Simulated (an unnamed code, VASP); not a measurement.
# Cross-check of RbMgF3 (perovskite RbMgF3) between VASP and the unnamed code

One calculation is typed for both programs; each brings its own data sets. How far apart do they land? The cell is generated by rule, not measured, and may not be a known phase. The cell is taken from a series of runs on this material, whose earlier steps may have relaxed, scaled, displaced or heated it; both programs get it as it stands.

Calculated with the unnamed code; plane waves, with VASP 6.6.1 beside it; HSE06.

The structure was built from a prototype and need not be the compound's stable phase.

## 1. Starting point

Symmetry: Pm-3m, No. 221, cubic system. The conventional cell has a = 4.060 Å, b = 4.060 Å, c = 4.060 Å, α = 90.00°, β = 90.00°, γ = 90.00°. Nearest to Rb lie 12 F at 2.87 Å. Mg has 6 F at 2.03 Å nearest. Nearest to F lie 2 Mg at 2.03 Å and 4 Rb at 2.87 Å. Farther neighbours and most contacts between anions are not listed.

## 2. The unnamed code: single point, HSE06

The unnamed code runs on its default PAW (the set named soft_2) files.

With cell and atoms fixed, the geometry can't cause a difference; cores, projectors, grids and the points listed under the comparison can.

The input, input.yaml:

```yaml
crystal:
  lattice:
    - [4.06, 0.0, 0.0]
    - [0.0, 4.06, 0.0]
    - [0.0, 0.0, 4.06]
  atoms:
    - { symbol: Rb, position: [0.0, 0.0, 0.0] }
    - { symbol: Mg, position: [0.5, 0.5, 0.5] }
    - { symbol: F, position: [0.5, 0.5, 0.0] }
    - { symbol: F, position: [0.0, 0.5, 0.5] }
    - { symbol: F, position: [0.5, 0.0, 0.5] }
kpoints:
  mp_grid: { grid: [6, 6, 6] }
hamiltonian:
  xc: hse06
scf:
  occupations: { method: fixed }
  convergence: { dr2_threshold: 1.0e-08 }
output:
  eigenvalues: true
checkpoint:
  write: bulk-hse.run
  compress: false
  write_wavefunctions: false
```

Run with:

```
> dft run input.yaml --threads 4 --pin off --max-ram 8192MiB --backend cpu --events-out ev --progress --plain --runs-dir out
```

Numbers of over 12 decimals in the logs are rounded to 6 here.

Output:

```text
Engine: dft, aarch64-unknown-linux-gnu
Pseudopotentials: kind: paw
Pseudopotential: Rb, paw, valence charge 9, recommended cutoff 420 eV (normal), Rb.paw
Pseudopotential: Mg, paw, valence charge 10, recommended cutoff 420 eV (normal), Mg.paw
Pseudopotential: F, paw, valence charge 7, recommended cutoff 420 eV (normal), F.paw
Functional definition: HSE06
  parameter a = 0.25
  parameter omega = 0.11/bohr
  exchange = pbe_x - a*pbe_x_sr(omega) + a*exact_x_sr(omega)
  correlation = pbe_c
davidson cushion auto → on  (no smearing: the cushion is to keep the highest requested band from converging to the state above it; pin scf.eigensolver.cushion to override)
Crystal: 5 atoms, lattice volume = 66.923 Å³
Basis set: ecut = 420 eV, 1357 PW (Γ)
Bands: 25, of which v1, the nominal top of the filled ones, is band 20 counted from 1 (19 counted from 0)
Symmetry: 48 space group operations
Space group: Pm-3m (ITA 221), of the structure as read, at distance tolerance 4.1e-5 Å
k-points: 20 of 216
Non-local potential: Rb, projectors of the file, l = 0: 3, l = 1: 2, l = 2: 2
Non-local potential: Mg, projectors of the file, l = 0: 3, l = 1: 2, l = 2: 1
Non-local potential: F, projectors of the file, l = 0: 2, l = 1: 2, l = 2: 1
PAW form: soft (Blöchl's): semilocal exchange-correlation on the pseudo side does not see the compensation charge
PAW frozen core: Rb, regenerated for the run's functional, and the local potential with it (the file was generated under x = pbe(κ = 0.804, μ = 0.219515), c = pbe(β = 0.066725))
PAW frozen core: Mg, regenerated for the run's functional, and the local potential with it (the file was generated under x = pbe(κ = 0.804, μ = 0.219515), c = pbe(β = 0.066725))
PAW frozen core: F, regenerated for the run's functional, and the local potential with it (the file was generated under x = pbe(κ = 0.804, μ = 0.219515), c = pbe(β = 0.066725))
PAW one-centre angular grid: Rb, 110 points (default); XC on 64 Gauss nodes
PAW one-centre angular grid: Mg, 110 points (default); XC on 96 Gauss nodes
PAW one-centre angular grid: F, 110 points (default); XC on 64 Gauss nodes
Initial density: superposition of atomic densities (neutral atoms: chi_scale 0, normalization atom), corrected by the library's trained network
Initial wavefunctions: pseudopotential atomic-orbital guess
Functional: x = pbe(κ = 0.804, μ = 0.219515), c = pbe(β = 0.066725), warm-up for x = pbe(κ = 0.804, μ = 0.219515) + 0.25 (exact − pbe) at short range (hse, ω = 0.207870 Å⁻¹), c = pbe(β = 0.066725); HSE06 as pw.x's `hse` composes it (authors' and Libxc's form: `xc: wpbeh`)
SCF iter   1: F=—  HF=-7624.058807 eV  |F-HF|=—  |Δ(HF+E_count)|=         —  Δρ=1.18e-3  dr2=6.53e-4  ethr=1.77e-3  ⟨swp⟩=2.0  Hψ=3515  notcnv=0
preconditioner: auto → none  [insulator: Δε(μ)=7.338 eV  Ē_g=18.441 eV  n_scr=18 (ndim 8)  ℏωp=25.7 eV  f_vac=0.021]
iter 2 solved again at ethr=1.31e-7 eV; its pass at ethr=1.63e-6 eV (dr2=5.24e-5 eV) is discarded
SCF iter   2: F=-7624.059066 eV  HF=-7624.058975 eV  |F-HF|=9.09e-5  |Δ(HF+E_count)|=   1.68e-4  Δρ=3.73e-4  dr2=5.17e-5  ethr=1.31e-7  ⟨swp⟩=2.3  Hψ=2729  notcnv=0
SCF 1 stopped early in 2 iterations: F = -7624.059066 eV  dr2 = 5.17e-5
  greatest PAW one-centre occupation: 1.000 electrons in one spin orbital (limit 2), on the Mg atom at site 1 (counted from 0), in its partial waves of l = 0
Initial density: handed on by an earlier stage of this run
Initial wavefunctions: those handed on with the density
Functional: x = pbe(κ = 0.804, μ = 0.219515) + 0.25 (exact − pbe) at short range (hse, ω = 0.207870 Å⁻¹), c = pbe(β = 0.066725); HSE06 as pw.x's `hse` composes it (authors' and Libxc's form: `xc: wpbeh`)
Exchange kernel: α = 0.2500, screened, ω = 0.2079 Å⁻¹, Wigner–Seitz truncation, v(0) = 1046.8073 eV·Å³, q-mesh 6×6×6, nearest image of the exchange supercell L = 24.36 Å, pair-density grid 20×20×20, without the augmentation charges, whose exchange is taken in its separable form by FFT convolution over the k-point mesh (sized by the pseudopotential files, 30×30×30 at the most), smooth part of the exact exchange by density-matrix convolution
Frozen-core exchange: fock
SCF iter   1: F=—  HF=-7626.501114 eV  |F-HF|=—  |Δ(HF+E_count)|=         —  Δρ=7.73e-3  dr2=4.06e-2  ethr=1.29e-6  ⟨swp⟩=6.7  Hψ=2512  notcnv=0
preconditioner: auto → none  [insulator: Δε(μ)=9.705 eV  Ē_g=21.176 eV  n_scr=18 (ndim 8)  ℏωp=25.7 eV  f_vac=0.021]
SCF iter   2: F=—  HF=-7626.489305 eV  |F-HF|=—  |Δ(HF+E_count)|=   1.18e-2  Δρ=4.95e-3  dr2=4.88e-3  ethr=1.29e-6  ⟨swp⟩=5.0  Hψ=1972  notcnv=0
SCF iter   3: F=—  HF=-7626.496064 eV  |F-HF|=—  |Δ(HF+E_count)|=   6.76e-3  Δρ=1.96e-3  dr2=1.66e-3  ethr=1.29e-6  ⟨swp⟩=4.0  Hψ=1654  notcnv=0
SCF iter   4: F=—  HF=-7626.495568 eV  |F-HF|=—  |Δ(HF+E_count)|=   4.96e-4  Δρ=6.39e-4  dr2=2.05e-4  ethr=1.29e-6  ⟨swp⟩=3.1  Hψ=1274  notcnv=0
SCF iter   5: F=—  HF=-7626.495530 eV  |F-HF|=—  |Δ(HF+E_count)|=   3.85e-5  Δρ=3.51e-5  dr2=2.13e-5  ethr=3.92e-7  ⟨swp⟩=3.4  Hψ=1201  notcnv=0
SCF iter   6: F=—  HF=-7626.495734 eV  |F-HF|=—  |Δ(HF+E_count)|=   2.04e-4  Δρ=3.49e-4  dr2=5.24e-5  ethr=7.84e-10  ⟨swp⟩=5.5  Hψ=2236  notcnv=0
SCF iter   7: F=-7626.495716 eV  HF=-7626.495716 eV  |F-HF|=6.00e-11  |Δ(HF+E_count)|=   1.79e-5  Δρ=4.46e-6  dr2=3.39e-7  ethr=7.84e-10  ⟨swp⟩=5.0  Hψ=2021  notcnv=0
SCF 2 stopped early in 7 iterations: F = -7626.495716 eV  dr2 = 3.39e-7
hybrid outer 1: dexx = +9.206e-3 eV, tail = 4.69e-5 eV
Exchange kernel: α = 0.2500, screened, ω = 0.2079 Å⁻¹, Wigner–Seitz truncation, v(0) = 1046.8073 eV·Å³, q-mesh 6×6×6, nearest image of the exchange supercell L = 24.36 Å, pair-density grid 20×20×20, without the augmentation charges, whose exchange is taken in its separable form by FFT convolution over the k-point mesh (sized by the pseudopotential files, 30×30×30 at the most), smooth part of the exact exchange by density-matrix convolution
Frozen-core exchange: fock
SCF iter   1: F=—  HF=-7626.495923 eV  |F-HF|=—  |Δ(HF+E_count)|=         —  Δρ=6.14e-5  dr2=2.25e-6  ethr=5.86e-7  ⟨swp⟩=2.0  Hψ=1101  notcnv=0
preconditioner: auto → none  [insulator: Δε(μ)=9.606 eV  Ē_g=21.097 eV  n_scr=18 (ndim 8)  ℏωp=25.7 eV  f_vac=0.026]
iter 2 solved again at ethr=2.76e-10 eV; its pass at ethr=4.76e-9 eV (dr2=1.10e-7 eV) is discarded
SCF iter   2: F=—  HF=-7626.495922 eV  |F-HF|=—  |Δ(HF+E_count)|=   6.54e-7  Δρ=2.10e-5  dr2=1.39e-7  ethr=2.76e-10  ⟨swp⟩=2.7  Hψ=2676  notcnv=0
SCF iter   3: F=—  HF=-7626.495922 eV  |F-HF|=—  |Δ(HF+E_count)|=   2.94e-7  Δρ=6.76e-6  dr2=1.80e-8  ethr=2.72e-10  ⟨swp⟩=3.8  Hψ=1448  notcnv=0  defer=1
SCF iter   4: F=-7626.495922 eV  HF=-7626.495922 eV  |F-HF|=1.75e-9  |Δ(HF+E_count)|=  3.83e-10  Δρ=2.56e-6  dr2=2.37e-9  ethr=3.94e-11  ⟨swp⟩=3.1  Hψ=1492  notcnv=0
SCF 3 converged in 4 iterations: F = -7626.495922 eV  dr2 = 2.37e-9
hybrid outer 2: dexx = +3.209e-7 eV, tail = 2.35e-8 eV, Δε = 2.71e-3 eV (about 1.04e-4 eV left of the loop's levels)
hybrid SCF converged: 2 outer / 11 inner (+2 warm-up), last move |dexx| = 3.21e-7 eV, tail = 2.35e-8 eV
Stability not checked: this state was not tested for a lower state beside it, because the functional holds exact exchange (a hybrid, or Hartree-Fock), whose exchange loop this test does not read (fock_operator; see scf.lower_state_search)
Free energy (F): -7626.495923 eV
Frozen-core exchange: fock
Harris-Foulkes:  -7626.495923 eV  (|F-HF|=1.75e-9)
Internal energy: -7626.495923 eV  (E = F + TS)
E sigma→0 (E₀):  -7626.495923 eV
Fermi energy:    1.540803 eV
--- Per-component energies (eV) ---
  E_band       = -556.411461
  E_kinetic    = 901.603113
  E_local      = -3753.910574  (includes V_loc(G=0)·N_el)
  E_nonlocal   = 483.436918
  E_hartree    = 1333.661191
  E_xc         = -323.473822
  E_vxc        = -387.384360  (∫ρ·V_xc dr)
  E_exx        = -152.275641  (= α·E_x^exact, valence–valence)
  E_paw        = -3443.084525  (= ΣΔE_a)
  E_vpaw       = -162.936480  (= ΣTr[D̂ρ^β])
  E_aug_tail   = 0.006311  (compensation charges beyond the density's cutoff)
  E_ewald      = -2671.964318
  E_core_change = -0.494577  (= ΣΔE_core)
  E_smearing   = -0.000000  (= −TS)
  E_closure    = -0.000000  (closes the sum)
  Σ components = -7626.495923   (vs F -7626.495923, Δ=9.09e-13)
--- Band table (eV; the first three rows and the last of 20) ---
  k-point 0: bands = [... 16 lower, 0.9205, 1.4119, 1.4119, 1.4119, 11.1449, 13.5560, 13.5560, 16.3279, ... 1 higher]
  k-point 1: bands = [... 16 lower, 0.8750, 1.1452, 1.3438, 1.3438, 11.6551, 13.8310, 13.9705, 16.4923, ... 1 higher]
  k-point 2: bands = [... 16 lower, 0.8379, 0.8379, 1.1746, 1.1746, 12.8718, 14.4285, 14.7283, 16.8167, ... 1 higher]
  k-point 19: bands = [... 16 lower, 0.5602, 1.5408, 1.5408, 1.5408, 14.0047, 14.0047, 14.0047, 18.6101, ... 1 higher]
```

The job ended after 12 s (4 threads of Arm Neoverse V1, shared host; peak memory 2.3 GiB).

## 3. VASP: single point, HSE06

The same cell, functional and mesh now go to VASP, with its own data sets.

Lines of VASP's logs that name or quote its potential files are left out.

The run reads the wave functions of an earlier VASP run, which isn't shown here.

The input, INCAR:

```
SYSTEM = RbMgF3
PREC = Accurate
ENCUT = 520
EDIFF = 1E-06
NELM = 100
ISMEAR = 0
SIGMA = 0.01
LREAL = .FALSE.
ALGO = Normal
LHFCALC = .TRUE.
AEXX = 0.25
GGA = PE
HFSCREEN = 0.208
LASPH = .TRUE.
NBANDS = 22
PRECFOCK = Fast
LORBIT = 11
LWAVE = .FALSE.
LCHARG = .FALSE.
KPAR = 8
ISIF = 2
```

The input, POSCAR:

```
RbMgF3
1.0
    4.0600000000      0.0000000000      0.0000000000
    0.0000000000      4.0600000000      0.0000000000
    0.0000000000      0.0000000000      4.0600000000
Rb Mg F
1 1 3
Direct
    0.0000000000      0.0000000000      0.0000000000
    0.5000000000      0.5000000000      0.5000000000
    0.5000000000      0.5000000000      0.0000000000
    0.0000000000      0.5000000000      0.5000000000
    0.5000000000      0.0000000000      0.5000000000
```

The input, KPOINTS:

```
Automatic mesh
0
Gamma
6 6 6
0 0 0
```

PAW data sets: Rb_sv, Mg and F (PBE family, release 64).

Run with:

```
> mpirun -np 8 vasp_std
```

Output:

```text
[banner, memory and clock lines left out]
running    8 mpi-ranks, on    1 nodes
 distrk:  each k-point on    1 cores,    8 groups
 distr:  one band on    1 cores,    1 groups

 POSCAR found type information on POSCAR RbMgF
 POSCAR found :  3 types and       5 ions
|                                                                             |
|           W    W    AA    RRRRR   N    N  II  N    N   GGGG   !!!           |
|           W    W   A  A   R    R  NN   N  II  NN   N  G    G  !!!           |
|           W    W  A    A  R    R  N N  N  II  N N  N  G       !!!           |
|           W WW W  AAAAAA  RRRRR   N  N N  II  N  N N  G  GGG   !            |
|           WW  WW  A    A  R   R   N   NN  II  N   NN  G    G                |
|           W    W  A    A  R    R  N    N  II  N    N   GGGG   !!!           |
|                                                                             |
|     For optimal performance we recommend to set                             |
|       NCORE = 2 up to number-of-cores-per-socket                            |
|     NCORE specifies how many cores store one orbital (NPAR=cpu/NCORE).      |
|     This setting can greatly improve the performance of VASP for DFT.       |
|     The default, NCORE=1 might be grossly inefficient on modern             |
|     multi-core architectures or massively parallel machines. Do your        |
|     Unfortunately you need to use the default for GW and RPA                |
|     calculations (for HF NCORE is supported but not extensively tested      |
|     yet).                                                                   |
|                                                                             |

 LDA part: xc-table for (Slater+PW92), standard interpolation
 found WAVECAR, reading the header
 POSCAR, INCAR and KPOINTS ok, starting setup
 FFT: planning ... GRIDC
 FFT: planning ... GRID_SOFT
 FFT: planning ... GRID
 reading WAVECAR
 the WAVECAR file was read successfully
 initial charge from wavefunction
 entering main loop
       N       E                     dE             d eps       ncg     rms          rms(c)
DAV:   1    -0.292173604088E+02   -0.29217E+02   -0.48738E-01   880   0.699E+00    0.132E+00
DAV:   2    -0.292171119351E+02    0.24847E-03   -0.45845E-02  1058   0.163E+00    0.723E-01
DAV:   3    -0.292154509964E+02    0.16609E-02   -0.74433E-03  1070   0.626E-01    0.430E-01
DAV:   4    -0.292152604888E+02    0.19051E-03   -0.41216E-04  1112   0.164E-01    0.276E-01
DAV:   5    -0.292151065927E+02    0.15390E-03   -0.10375E-04  1070   0.105E-01    0.166E-01
DAV:   6    -0.292150632625E+02    0.43330E-04   -0.31853E-05  1098   0.609E-02    0.998E-02
DAV:   7    -0.292150484100E+02    0.14853E-04   -0.73082E-06  1056   0.306E-02    0.608E-02
DAV:   8    -0.292150436965E+02    0.47134E-05   -0.34258E-06  1052   0.192E-02    0.374E-02
DAV:   9    -0.292150423591E+02    0.13374E-05   -0.10733E-06   740   0.115E-02    0.230E-02
DAV:  10    -0.292150418502E+02    0.50890E-06   -0.51684E-07   710   0.823E-03
   1 F= -.29215042E+02 E0= -.29215042E+02  d E =-.435703E-74
```

Parts of OUTCAR (step 3):

```text
ion  position               nearest neighbor table
   1  0.000  0.000  0.000-   3 2.87   4 2.87   5 2.87   4 2.87   5 2.87   3 2.87   4 2.87   4 2.87
                             3 2.87   5 2.87   5 2.87   3 2.87   2 3.52   2 3.52   2 3.52   2 3.52
   2  0.500  0.500  0.500-   3 2.03   4 2.03   5 2.03   3 2.03   5 2.03   4 2.03   1 3.52   1 3.52
                             1 3.52   1 3.52   1 3.52   1 3.52   1 3.52   1 3.52
   3  0.500  0.500  0.000-   2 2.03   2 2.03   1 2.87   1 2.87   1 2.87   1 2.87
   4  0.000  0.500  0.500-   2 2.03   2 2.03   1 2.87   1 2.87   1 2.87   1 2.87
   5  0.500  0.000  0.500-   2 2.03   2 2.03   1 2.87   1 2.87   1 2.87   1 2.87

  LATTYP: Found a simple cubic cell.
 ALAT       =     4.0600000000

 Subroutine GETGRP returns: Found 48 space group operations
 (whereof 48 operations were pure point group operations)

The static configuration has the point symmetry O_h .

 Found     20 irreducible k-points:

   k-points           NKPTS =     20   k-points in BZ     NKDIM =    216   number of bands    NBANDS=     22

   dimension x,y,z NGX =    30 NGY =   30 NGZ =   30
   dimension x,y,z NGXF=    60 NGYF=   60 NGZF=   60

   ENCUT  =  520.0 eV  38.22 Ry    6.18 a.u.   7.55  7.55  7.55*2*pi/ulx,y,z

   NELECT =      32.0000    total number of electrons

 k-points in reciprocal lattice and weights: Automatic mesh
   0.00000000  0.00000000  0.00000000       0.005
   0.16666667  0.00000000  0.00000000       0.028
   0.33333333  0.00000000  0.00000000       0.028
   0.50000000  0.00000000  0.00000000       0.014
   0.16666667  0.16666667  0.00000000       0.056
   0.33333333  0.16666667  0.00000000       0.111
   0.50000000  0.16666667  0.00000000       0.056
   0.33333333  0.33333333  0.00000000       0.056
   0.50000000  0.33333333  0.00000000       0.056
[...]
0.50000000  0.50000000  0.33333333       0.028
   0.50000000  0.50000000  0.50000000       0.005

  exchange ACFDT corr.  =         0.00000000  see jH, gK, PRB 81, 115126

 average (electrostatic) potential at core
       1 -31.5119       2 -34.3322       3 -70.1320       4 -70.1320       5 -70.1320

 E-fermi :  -3.0993

 k-point     1 :       0.0000    0.0000    0.0000
  band No.  band energies     occupation
    ...
     12      -3.8460      2.00000
     13      -3.8460      2.00000
     14      -3.3561      2.00000
     15      -3.3561      2.00000
     16      -3.3561      2.00000
     17       6.3283      0.00000
     18       8.7738      0.00000
     19       8.7738      0.00000
     20      11.5462      0.00000
     21      11.5462      0.00000
    ...

 k-point     2 :       0.1667    0.0000    0.0000
  band No.  band energies     occupation
    ...
     12      -3.8922      2.00000
     13      -3.8922      2.00000
     14      -3.6244      2.00000
     15      -3.4246      2.00000
     16      -3.4246      2.00000
     17       6.8396      0.00000
     18       9.0500      0.00000
     19       9.1880      0.00000
     20      11.7109      0.00000
     21      11.7109      0.00000
    ...

 k-point     3 :       0.3333    0.0000    0.0000
  band No.  band energies     occupation
    ...
     12      -4.0220      2.00000
     13      -3.9305      2.00000
     14      -3.9305      2.00000
     15      -3.5943      2.00000
     16      -3.5943      2.00000
     17       8.0610      0.00000
     18       9.6496      0.00000
     19       9.9304      0.00000
     20      12.0357      0.00000
     21      12.0357      0.00000
    ...

  Total        0.4462417      0.4462417      0.4462417      0.0000000      0.0000000     -0.0000000
  in kB       10.6832319     10.6832319     10.6832319      0.0000000      0.0000000     -0.0000000
  external PRESSURE =      10.6832319 kB  Pullay stress =       0.0000000 kB

  energy-cutoff  :      520.00
  volume of cell :       66.92
      direct lattice vectors                 reciprocal lattice vectors
     4.060000000  0.000000000  0.000000000     0.246305419  0.000000000  0.000000000
     0.000000000  4.060000000  0.000000000     0.000000000  0.246305419  0.000000000
     0.000000000  0.000000000  4.060000000     0.000000000  0.000000000  0.246305419

 POSITION                                       TOTAL-FORCE (eV/Angst)
 -----------------------------------------------------------------------------------
      0.00000      0.00000      0.00000         0.000000      0.000000      0.000000
      2.03000      2.03000      2.03000         0.000000      0.000000      0.000000
      2.03000      2.03000      0.00000         0.000000      0.000000      0.000000
      0.00000      2.03000      2.03000         0.000000      0.000000      0.000000
      2.03000      0.00000      2.03000         0.000000      0.000000      0.000000
 -----------------------------------------------------------------------------------
    total drift:                               -0.000000      0.000001      0.000000

  FREE ENERGIE OF THE ION-ELECTRON SYSTEM (eV)
  ---------------------------------------------------
  free  energy   TOTEN  =       -29.2150418502 eV

  energy  without entropy=      -29.2150418502  energy(sigma->0) =      -29.21504185

 total charge
# of ion       s       p       d       tot
------------------------------------------
    1        1.943   5.432   0.024   7.399
    2        0.112   0.140   0.066   0.318
    3        1.739   4.435   0.000   6.174
    4        1.739   4.435   0.000   6.174
    5        1.739   4.435   0.000   6.174
--------------------------------------------------
tot          7.272  18.877   0.090  26.239

[... 3 further parts left out ...]
```

The run ends at a pressure of 1.07 GPa.

## 4. Side by side

Known differences besides the potentials themselves: exact exchange at q = 0 is treated differently, which shows on coarse meshes; VASP keeps PBE cores, the unnamed code makes them for the functional; fixed occupations in the unnamed code, narrow Gaussian smearing in VASP; the data sets hold 40 valence electrons in the unnamed code (on its default PAW (the set named soft_2) files) and 32 in VASP; the cutoff is 420 eV in the unnamed code and 520 eV in VASP; VASP takes a coarser grid for exact exchange (PRECFOCK = Fast). Total energies have different zeros and are not compared.

Both answers:

| quantity | unnamed code | VASP | difference |
| --- | --- | --- | --- |
| gap on the k mesh (eV) | 9.604 | 9.555 | +0.049 |

A gap on the mesh is an upper bound, since the band edges may lie between its points.

## 5. Outcome

* difference in gap on the k mesh (single point, HSE06): 0.049 eV

What this shows: The difference in gap on the k mesh is 0.049 eV (single point, HSE06), within the 0.08 eV picked in this series as the mark of a large difference. The data sets hold unlike numbers of valence electrons (40 in the unnamed code and 32 in VASP), so part of the differences may come from the potentials. How closely two codes agree says nothing of how well the functional describes the real material.

[Lines on the potential files, build, host, timing and source positions are cut from VASP's logs without a mark.]

[Logs are printed without paths, hosts, clocks, repeated set-up lines and the standing remarks that a program may print on its own settings, such as how far it seeks lower states.]

[Hosts, paths, dates, database ids (printed as entryN), source tags and the programs' standing remarks are cut or masked in the printed files.]

[VASP runs that did not converge can be left out without a line of their own.]
